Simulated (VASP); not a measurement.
# ZnBr2 (rutile type (invented)) (P4_2/mnm) in VASP: single point with PBEsol

Aim: the single point of ZnBr2 (rutile type (invented)) with PBEsol.

Everything below comes from runs of VASP 6.6.1. Logs are shortened: lines on timing, memory, paths and dates and some standing lists are left out, and cuts for length are marked.

## 1. The cell of the first run

It takes space group P4_2/mnm (No. 136, tetragonal). The conventional cell has a = 6.378 Å, b = 6.378 Å, c = 3.691 Å, α = 90.00°, β = 90.00°, γ = 90.00°. Zn (site symmetry mmm) has 6 Br at 2.52 to 2.80 Å within 3.3 Å. Within 3.3 Å of Br (site symmetry m2m) lie 3 Zn at 2.52 to 2.80 Å.

## 2. Single point, PBEsol (strain zz of -0.005, then relaxed in part)

INCAR

```
SYSTEM = ZnBr2
PREC     = Accurate       ! precision mode
ENCUT    = 520            ! plane-wave cutoff, eV
EDIFF    = 1E-6           ! SCF threshold, eV
ISMEAR   = 0              ! smearing method
SIGMA    = 0.01           ! smearing width, eV
LREAL    = .FALSE.        ! projectors in reciprocal space
LASPH    = .TRUE.         ! aspherical terms in the spheres
NELM     = 60             ! most SCF steps
ALGO     = Normal         ! electronic algorithm
ISIF     = 2              ! what is computed and relaxed
LWAVE    = .FALSE.        ! write WAVECAR
LCHARG   = .FALSE.        ! write CHGCAR
GGA      = PS             ! functional
NBANDS   = 35             ! bands
```

KPOINTS

```
regular mesh
0
G
  4 4 6
  0 0 0
```

POSCAR

```
ZnBr2
1.0
    6.3781312900      0.0000000000      0.0000000000
    0.0000000000      6.3781312900      0.0000000000
    0.0000000000      0.0000000000      3.6906427140
Zn Br
2 4
Direct
    0.0000000000      0.0000000000      0.0000000000
    0.5000000000      0.5000000000      0.5000000000
    0.3101058816      0.3101058816      0.0000000000
    0.6898941184      0.6898941184      0.0000000000
    0.8101058816      0.1898941184      0.5000000000
    0.1898941184      0.8101058816      0.5000000000
```

Potentials or basis: VASP PAW PBE potentials, release 64 (Zn, Br).

Started as:

```console
$ cat potpaw_PBE.64/Zn/POTCAR potpaw_PBE.64/Br/POTCAR > POTCAR
$ mpirun -np 1 vasp_std > vasp.out
```

OUTCAR:

```text
SYSTEM = ZnBr2
   PREC = Accurate
   ENCUT = 520
   EDIFF = 1E-6
   ISMEAR = 0
   LREAL = .FALSE.
   LASPH = .TRUE.
   NELM = 60
   ISIF = 2
   GGA = PS

 ion  position               nearest neighbor table
   1  0.000  0.000  0.000-   5 2.52   6 2.52   5 2.52   6 2.52   3 2.80   4 2.80
   2  0.500  0.500  0.500-   3 2.52   4 2.52   3 2.52   4 2.52   5 2.80   6 2.80
   3  0.310  0.310  0.000-   2 2.52   2 2.52   1 2.80
   4  0.690  0.690  0.000-   2 2.52   2 2.52   1 2.80
   5  0.810  0.190  0.500-   1 2.52   1 2.52   2 2.80
   6  0.190  0.810  0.500-   1 2.52   1 2.52   2 2.80

  LATTYP: Found a simple tetragonal cell.
 ALAT       =     6.3781312900
 C/A-ratio  =     0.5786401292

  Lattice vectors:

 A1 = (   6.3781312900,   0.0000000000,   0.0000000000)
 A2 = (   0.0000000000,   6.3781312900,   0.0000000000)
 A3 = (   0.0000000000,   0.0000000000,   3.6906427140)

Analysis of symmetry for initial positions (statically):
=====================================================================
 Subroutine PRICEL returns:
 Original cell was already a primitive cell.

 Routine SETGRP: Setting up the symmetry group for a
 simple tetragonal supercell.

 Subroutine GETGRP returns: Found 16 space group operations
 (whereof  8 operations were pure point group operations)
 out of a pool of 16 trial point group operations.

The static configuration has the point symmetry D_2h.
 The point group associated with its full space group is D_4h.

Analysis of symmetry for dynamics (positions and initial velocities):
=====================================================================
 Subroutine PRICEL returns:
 Original cell was already a primitive cell.

 Routine SETGRP: Setting up the symmetry group for a
 simple tetragonal supercell.

 Subroutine GETGRP returns: Found 16 space group operations
 (whereof  8 operations were pure point group operations)
 out of a pool of 16 trial point group operations.

The dynamic configuration has the point symmetry D_2h.
 The point group associated with its full space group is D_4h.

 Subroutine INISYM returns: Found 16 space group operations
 (whereof  8 operations are pure point group operations),
 and found     1 'primitive' translations

----------------------------------------------------------------------------------------

                                     Primitive cell

  volume of cell :     150.1374

  direct lattice vectors                    reciprocal lattice vectors
     6.378131290  0.000000000  0.000000000     0.156785735  0.000000000  0.000000000
     0.000000000  6.378131290  0.000000000     0.000000000  0.156785735  0.000000000
[... 99 lines left out ...]
   ISYM   =      2    0-nonsym 1-usesym 2-fastsym
   POTIM  = 0.5000    time-step for ionic-motion
   TEBEG  =    0.0;   TEEND  =   0.0 temperature during run
   PSTRESS=    0.0 pullay stress
   NELECT =      52.0000    total number of electrons
   NUPDOWN=      -1.0000    fix difference up-down
   EMIN   =  10.00;   EMAX   =-10.00  energy-range for DOS
   EFERMI =   0.00;   METHOD = LEGACY
   ISMEAR =     0;   SIGMA  =   0.01  broadening in eV -4-tet -1-fermi 0-gaus
   EFERMI_NEDOS =   21; number of points for ismear=-14 and -15
   IALGO  =     38    algorithm
   IMIX   =      4    mixing-type and parameters
     AMIX     =   0.40;   BMIX     =  1.00
     AMIX_MAG =   1.60;   BMIX_MAG =  1.00
  volume/ion in A,a.u.               =      25.02       168.86
  Fermi-wavevector in a.u.,A,eV,Ry     =   1.149687  2.172594 17.983913  1.321780
  Thomas-Fermi vector in A             =   2.286355
   LORBIT       =      0    0 simple, 1 ext, 2 COOP (PROOUT), +10 PAW based schemes
   GGA     = PS    functional components
   LHFCALC =     F    Hartree Fock is set to
   AEXX    =    0.0000 exact exchange contribution
   IVDW    =     0    specifies the selected vdW correction
   LEPSILON=     F    determine dielectric tensor
   LRPA    =     F    only Hartree local field effects (RPA)
 non-spin polarized calculation
 Gauss-broadening in eV      SIGMA  =   0.01
  energy-cutoff  :      520.00
  volume of cell :      150.14
 maximum number of plane-waves:      4072
 NGX is ok and might be reduce to    48
   NGX = 23   NGY = 23   NGZ = 13

 number of electron      52.0000062 magnetization

 Free energy of the ion-electron system (eV)
  ---------------------------------------------------
  ext. energy  EPLUGINS =         0.00000000
  ---------------------------------------------------
  free energy    TOTEN  =       -15.01159960 eV

  energy without entropy =      -15.01159960  energy(sigma->0) =      -15.01159960

 E-fermi :   0.6839     XC(G=0):  -9.2078

 val. band max:        0.5641743976   @ k =   0.0000   0.0000   0.0000
 cond. band min:       2.3891209635   @ k =   0.0000   0.0000   0.0000
 fundamental gap:      1.8249465659
 Fermi energy:         0.6838689049

 k-point     1 :       0.0000    0.0000    0.0000
  band No.  band energies     occupation
      1     -14.1281      2.00000
      2     -13.2668      2.00000
      3     -13.2481      2.00000
      4     -13.2481      2.00000
      5      -5.6907      2.00000
      6      -5.6295      2.00000
[... 901 lines left out ...]
     34       9.1700      0.00000
     35       9.6904      0.00000

------------------------ aborting loop because EDIFF is reached ----------------------------------------

  FORCE on cell =-STRESS in cart. coord.  units (eV):
  Direction    XX          YY          ZZ          XY          YZ          ZX
  --------------------------------------------------------------------------------------
  -------------------------------------------------------------------------------------
  Total        0.2330497      0.2330497      0.6508097     -0.0000000      0.0000000      0.0000000
  in kB        2.4869678      2.4869678      6.9450552     -0.0000000      0.0000000      0.0000000
  external PRESSURE =       3.9729969 kB  Pullay stress =       0.0000000 kB

 VOLUME and BASIS-vectors are now :
 -----------------------------------------------------------------------------
  energy-cutoff  :      520.00
  volume of cell :      150.14
      direct lattice vectors                 reciprocal lattice vectors
     6.378131290  0.000000000  0.000000000     0.156785735  0.000000000  0.000000000
     0.000000000  6.378131290  0.000000000     0.000000000  0.156785735  0.000000000
     0.000000000  0.000000000  3.690642714     0.000000000  0.000000000  0.270955516

 POSITION                                       TOTAL-FORCE (eV/Angst)
 -----------------------------------------------------------------------------------
      0.00000      0.00000      0.00000         0.000000     -0.000000     -0.000000
      3.18907      3.18907      1.84532         0.000000     -0.000000     -0.000000
      1.97790      1.97790      0.00000        -0.012157     -0.012157     -0.000000
      4.40024      4.40024      0.00000         0.012157      0.012157      0.000000
      5.16696      1.21117      1.84532        -0.012157      0.012157     -0.000000
      1.21117      5.16696      1.84532         0.012157     -0.012157     -0.000000
 -----------------------------------------------------------------------------------
    total drift:                                0.000000     -0.000000     -0.000000

  FREE ENERGIE OF THE ION-ELECTRON SYSTEM (eV)
  ---------------------------------------------------
  free  energy   TOTEN  =       -15.0115995957 eV

  energy  without entropy=      -15.0115995957  energy(sigma->0) =      -15.01159960
```

stdout:

```text
POSCAR found type information on POSCAR ZnBr
 POSCAR found :  2 types and       6 ions
 scaLAPACK will be used
 -----------------------------------------------------------------------------
|                                                                             |
|                                                                             |
|     You enforced a specific xc type in the INCAR file but a different       |
|     I HOPE YOU KNOW WHAT YOU ARE DOING!                                     |
|                                                                             |
 -----------------------------------------------------------------------------

 LDA part: xc-table for (Slater+PW92), standard interpolation
 POSCAR, INCAR and KPOINTS ok, starting setup
 FFT: planning ... GRIDC
 FFT: planning ... GRID_SOFT
 FFT: planning ... GRID
 WAVECAR not read
 entering main loop
```

It took 74 s on 1 thread of AMD EPYC 9R45 (Zen 5), shared host; peak memory 0.26 GiB.

Results:

* Free energy: -15.0116 eV
* Pressure: 0.4 GPa
* Largest force: 0.017 eV/Å
* Band gap on the k mesh: 1.82 eV, direct

Forces on the atoms (eV/Å):
```
Zn   0.000  0.000  0.000
Zn   0.000  0.000  0.000
Br  -0.012 -0.012  0.000
Br   0.012  0.012  0.000
Br  -0.012  0.012  0.000
Br   0.012 -0.012  0.000
```

Stress tensor (GPa, compression positive):
```
0.25 0.00 0.00
0.00 0.25 0.00
0.00 0.00 0.69
```

Caveat: the cell differs from its parent crystal (strain zz of -0.005, then relaxed in part); the PAW data sets were made with another functional, which shifts forces and pressure a little.
